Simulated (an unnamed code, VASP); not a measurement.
One calculation of K3SbI, two programs

```
K Sb I
1.0
     6.60762    0.00000    0.00000
     0.00000    6.60762    0.00000
     0.00000    0.00000    6.60762
K Sb I
3 1 1
Direct
  0.50000 0.50000 0.00000
  0.00000 0.50000 0.50000
  0.50000 0.00000 0.50000
  0.50000 0.50000 0.50000
  0.00000 0.00000 0.00000
```

Change from the starting cell: species swapped into the PrCoO3 type (Pm-3m, No. 221).

Alike in both runs: task relaxation of cell and atoms; functional PBE; k mesh 6 × 6 × 6; occupations gaussian, width 0.1 eV; no spin polarisation.

```csv
,VASP,unnamed code
version,VASP 6.6.1,unnamed code
potentials or method,"VASP PAW PBE potentials, release 64 (K_sv, Sb, I)","scalar-relativistic, plane waves, PAW"
plane-wave cutoff (eV),600,420
valence electrons in the cell,39,59
```

VASP gave:

- gap on the k mesh at the Fermi level, each at its own relaxed structure (eV): none
- relaxed volume (Å³/atom): 59.19
- relaxed cell length with the largest relative difference (Å): 6.664

Q: Estimate the unnamed code's values.

A: gap on the k mesh at the Fermi level, each at its own relaxed structure (eV): none; relaxed volume (Å³/atom): 59.02; relaxed cell length with the largest relative difference (Å): 6.658.

A gap of «none» marks a metal or a gap that the smearing closes. The two sets of potentials don't hold the same shells in valence.

Caveats: an odd number of electrons without spin polarisation forces a metal; a magnetic or distorted state may lie lower. Spin-orbit coupling is left out, which matters for the levels of I, Sb.

Time and hardware:

- unnamed code: 54 s of wall time on 1 thread of an Arm Neoverse V2, started by `dft run input.yaml --threads 1 --pin off --max-ram 2048MiB --backend cpu --events-out ev --progress --plain --runs-dir out`.

Each time is that of a single run on a host shared with other jobs, which can slow it. The unnamed code's time covers its whole relaxation, of 4 steps. The unnamed code was a development build. These times show the scale of the cost.
